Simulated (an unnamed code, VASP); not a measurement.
# Cross-check of SnSeS (1T-SnSSe monolayer) between VASP and the unnamed code, part 2 of 2

Aim: how closely do two programs agree when they are given the same cell, functional and k mesh? The structure shown is the end of the unnamed-code relaxation below.

VASP 6.6.1 and the unnamed code.

So far: The starting structure; the unnamed code: relaxation, PBE with D3(BJ).

## Step 3: VASP: single point, PBE with D3(BJ)

Level of this step: PBE with D3(BJ); plane waves and PAW (Se, Sn_d, S) (VASP).

The same cell, functional, mesh and smearing now go to VASP, with its own data sets.

Lines of VASP's logs that name or quote its potential files are left out.

Contents of INCAR:

```
SYSTEM = SnSeS
PREC = Accurate
ENCUT = 400
EDIFF = 1E-06
NELM = 120
ISMEAR = -1
SIGMA = 0.05
LREAL = .FALSE.
ALGO = Normal
GGA = PE
IVDW = 12
NBANDS = 19
LORBIT = 11
LWAVE = .FALSE.
LCHARG = .FALSE.
ISIF = 2
LDIPOL = .TRUE.
IDIPOL = 3
DIPOL = 0.5 0.5 0.501
LVHAR = .TRUE.
LASPH = .TRUE.
GGA_COMPAT = .FALSE.
EFERMI = MIDGAP
NELMDL = -8
```

Contents of POSCAR:

```
SnSeS
1.0
    3.7459998867      0.0000000000      0.0000000000
   -1.8729999433      3.2441310644      0.0000000000
    0.0000000000      0.0000000000     35.0478710193
Se Sn S
1 1 1
Direct
    0.6666666667      0.3333333333      0.4564951999
    0.0000000000      0.0000000000      0.5027293278
    0.3333333333      0.6666666667      0.5444706559
```

Contents of KPOINTS:

```
Automatic mesh
0
Gamma
12 12 1
0 0 0
```

The projector-augmented-wave data sets are Se, Sn_d and S (PBE family, release 64).

Command:

```sh
$ mpirun -np 1 vasp_std
```

Numbers of over 12 decimals in the logs are rounded to 6 here.

Log:

```text
[banner, memory and clock lines left out]
running    1 mpi-ranks, on    1 nodes
 distrk:  each k-point on    1 cores,    1 groups
 distr:  one band on    1 cores,    1 groups

 POSCAR found type information on POSCAR SeSnS
 POSCAR found :  3 types and       3 ions
 LDA part: xc-table for (Slater+PW92), standard interpolation
 POSCAR, INCAR and KPOINTS ok, starting setup
 FFT: planning ... GRIDC
 FFT: planning ... GRID_SOFT
 FFT: planning ... GRID
 WAVECAR not read
 entering main loop
       N       E                     dE             d eps       ncg     rms          rms(c)
DAV:   1     0.169534107314E+03    0.16953E+03   -0.92191E+03   874   0.816E+02
DAV:   2     0.845555008387E+01   -0.16108E+03   -0.15618E+03   988   0.206E+02
DAV:   3    -0.123258163167E+02   -0.20781E+02   -0.20594E+02   903   0.851E+01
DAV:   4    -0.128854337683E+02   -0.55962E+00   -0.55912E+00  1051   0.173E+01
DAV:   5    -0.128952584549E+02   -0.98247E-02   -0.98239E-02  1079   0.226E+00
DAV:   6    -0.128955388936E+02   -0.28044E-03   -0.28044E-03  1068   0.291E-01
DAV:   7    -0.128955421007E+02   -0.32071E-05   -0.32071E-05  1126   0.325E-02
DAV:   8    -0.128955421859E+02   -0.85218E-07   -0.85270E-07   932   0.498E-03    0.664E+00
DAV:   9    -0.125110305143E+02    0.38451E+00   -0.93817E-01  1131   0.966E+00    0.475E+00
DAV:  10    -0.124968834087E+02    0.14147E-01   -0.37898E-01   866   0.403E+00    0.897E-01
DAV:  11    -0.124888894991E+02    0.79939E-02   -0.61409E-02   932   0.222E+00    0.378E-01
DAV:  12    -0.124889968356E+02   -0.10734E-03   -0.58350E-03   823   0.444E-01    0.173E-01
DAV:  13    -0.124890741864E+02   -0.77351E-04   -0.83864E-04  1030   0.236E-01    0.107E-01
DAV:  14    -0.124890883433E+02   -0.14157E-04   -0.89350E-05  1001   0.568E-02    0.531E-02
[...]
DAV:  18    -0.124892106483E+02   -0.29340E-04   -0.34684E-06   833   0.825E-03    0.727E-03
DAV:  19    -0.124892415264E+02   -0.30878E-04   -0.18058E-06   748   0.579E-03    0.303E-03
DAV:  20    -0.124892696416E+02   -0.28115E-04   -0.20645E-06   724   0.399E-03    0.207E-03
DAV:  21    -0.124892836686E+02   -0.14027E-04   -0.36794E-07   807   0.299E-03    0.203E-03
DAV:  22    -0.124892896080E+02   -0.59394E-05   -0.56425E-08   813   0.106E-03    0.114E-03
DAV:  23    -0.124892933361E+02   -0.37281E-05   -0.64389E-08   767   0.959E-04    0.485E-04
DAV:  24    -0.124892946106E+02   -0.12744E-05   -0.16493E-08   781   0.531E-04    0.366E-04
DAV:  25    -0.124892953177E+02   -0.70717E-06   -0.77389E-09   701   0.352E-04
   1 F= -.13215603E+02 E0= -.13215599E+02  d E =-.730690E-05
```

Parts of OUTCAR (step 3):

```text
ion  position               nearest neighbor table
   1  0.667  0.333  0.456-   2 2.70   2 2.70   2 2.70
   2  0.000  0.000  0.503-   3 2.61   3 2.61   3 2.61   1 2.70   1 2.70   1 2.70
   3  0.333  0.667  0.544-   2 2.61   2 2.61   2 2.61

  LATTYP: Found a hexagonal cell.
 ALAT       =     3.7459998867
 C/A-ratio  =     9.3560790388

 Subroutine GETGRP returns: Found  6 space group operations
 (whereof  6 operations were pure point group operations)

The static configuration has the point symmetry C_3v.

 Found     19 irreducible k-points:

   k-points           NKPTS =     19   k-points in BZ     NKDIM =     19   number of bands    NBANDS=     19

   dimension x,y,z NGX =    24 NGY =   24 NGZ =  240
   dimension x,y,z NGXF=    48 NGYF=   48 NGZF=  480

   ENCUT  =  400.0 eV  29.40 Ry    5.42 a.u.   6.11  6.11 57.15*2*pi/ulx,y,z

   NELECT =      26.0000    total number of electrons

 k-points in reciprocal lattice and weights: Automatic mesh
   0.00000000  0.00000000  0.00000000       0.007
   0.08333333 -0.00000000  0.00000000       0.042
   0.16666667 -0.00000000  0.00000000       0.042
   0.25000000  0.00000000  0.00000000       0.042
   0.33333333  0.00000000  0.00000000       0.042
   0.41666667 -0.00000000  0.00000000       0.042
   0.50000000  0.00000000  0.00000000       0.021
   0.08333333  0.08333333  0.00000000       0.042
   0.16666667  0.08333333  0.00000000       0.083
[...]
0.33333333  0.25000000  0.00000000       0.083
   0.33333333  0.33333333  0.00000000       0.014

 dipolmoment           0.000000      0.000000      0.021106 electrons x Angstroem

 average (electrostatic) potential at core
       1 -61.6598       2-111.1095       3 -95.1117

 E-fermi :  -3.8428

 k-point     1 :       0.0000    0.0000    0.0000
  band No.  band energies     occupation
    ...
      9      -5.5629      2.00000
     10      -5.2663      2.00000
     11      -5.2663      2.00000
     12      -4.3276      1.99988
     13      -4.3276      1.99988
     14      -2.5946      0.00000
     15      -1.0104      0.00000
     16       0.5025      0.00000
     17       0.5025      0.00000
     18       1.2918      0.00000
    ...

 k-point     2 :       0.0833   -0.0000    0.0000
  band No.  band energies     occupation
    ...
      9      -5.7626      2.00000
     10      -5.5246      2.00000
     11      -5.4178      2.00000
     12      -4.7817      2.00000
     13      -4.3414      1.99991
     14      -2.2590      0.00000
     15      -0.5807      0.00000
     16       0.3368      0.00000
     17       0.6684      0.00000
     18       1.4213      0.00000
    ...

 k-point     3 :       0.1667   -0.0000    0.0000
  band No.  band energies     occupation
    ...
      9      -6.7181      2.00000
     10      -5.7682      2.00000
     11      -5.6371      2.00000
     12      -5.3942      2.00000
     13      -4.4097      1.99998
     14      -1.9957      0.00000
     15      -0.2678      0.00000
     16       0.7702      0.00000
     17       1.0575      0.00000
     18       1.6632      0.00000
    ...

 Edisp (eV)   -0.72631

  Total      -0.03826    -0.03826    -0.00647    -0.00000     0.00000     0.00000
  in kB      -0.14391    -0.14391    -0.02434    -0.00000     0.00000     0.00000
  external pressure =       -0.10 kB  Pullay stress =        0.00 kB

  energy-cutoff  :      400.00
  volume of cell :      425.92
      direct lattice vectors                 reciprocal lattice vectors
     3.745999887  0.000000000  0.000000000     0.266951423  0.154124476  0.000000000
    -1.872999943  3.244131064  0.000000000     0.000000000  0.308248952  0.000000000
     0.000000000  0.000000000 35.047871019     0.000000000  0.000000000  0.028532404

 POSITION                                       TOTAL-FORCE (eV/Angst)
 -----------------------------------------------------------------------------------
      1.87300      1.08138     15.99918         0.000000     -0.000000     -0.012984
      0.00000      0.00000     17.61959        -0.000000      0.000000      0.012984
     -0.00000      2.16275     19.08254         0.000000      0.000000     -0.000000
 -----------------------------------------------------------------------------------
    total drift:                               -0.000000     -0.000000      0.000996

  FREE ENERGIE OF THE ION-ELECTRON SYSTEM (eV)
  ---------------------------------------------------
  free  energy   TOTEN  =       -13.2156028439 eV

  energy  without entropy=      -13.2155955370  energy(sigma->0) =      -13.21559919

 vacuum level on the upper side and lower side of the slab         1.968         1.654

 total charge
# of ion       s       p       d       tot
------------------------------------------
    1        1.483   2.323   0.027   3.833
    2        1.038   1.013  10.114  12.165
    3        1.364   2.318   0.000   3.682
--------------------------------------------------
tot          3.886   5.653  10.141  19.680

[... 3 further parts left out ...]
```

## Step 4: Differences

Known differences besides the potentials themselves: the unnamed code cuts the interaction across the vacuum, VASP repeats the sheet with a dipole correction (LDIPOL); the data sets hold 36 valence electrons in the unnamed code (on its default PAW (the set named soft_2) files) and 26 in VASP; the cutoff is 420 eV in the unnamed code and 400 eV in VASP. Total energies have different zeros and are not compared.

The two programs side by side:

| quantity | unnamed code | VASP | difference |
| --- | --- | --- | --- |
| gap on the k mesh (eV) | 0.932 | 0.927 | +0.004 |

The largest component of a force difference here is 13 meV/Å. A gap on the mesh is an upper bound, since the band edges may lie between its points. Where the cell holds vacuum, a pressure given here is an average over it and none of the material.

## Step 5: What came out

| Quantity | Value |
| --- | --- |
| difference in gap on the k mesh (single point, PBE with D3(BJ)) | 0.0045 eV |

**Reading.** The difference in gap on the k mesh is 0.0045 eV (single point, PBE with D3(BJ)), within the 0.08 eV picked in this series as the mark of a large difference. The data sets hold unlike numbers of valence electrons (36 in the unnamed code and 26 in VASP), so part of the differences may come from the potentials. Such differences can come from data sets, numerical settings and the points named under the comparisons, not from the functional's error against experiment.

[Lines on the potential files, build, host, timing and source positions are cut from VASP's logs without a mark.]

[Logs are printed without paths, hosts, clocks, repeated set-up lines and the standing remarks that a program may print on its own settings, such as how far it seeks lower states.]

[Hosts, paths, dates, database ids (printed as entryN), source tags and the programs' standing remarks are cut or masked in the printed files.]

[VASP runs that did not converge can be left out without a line of their own.]
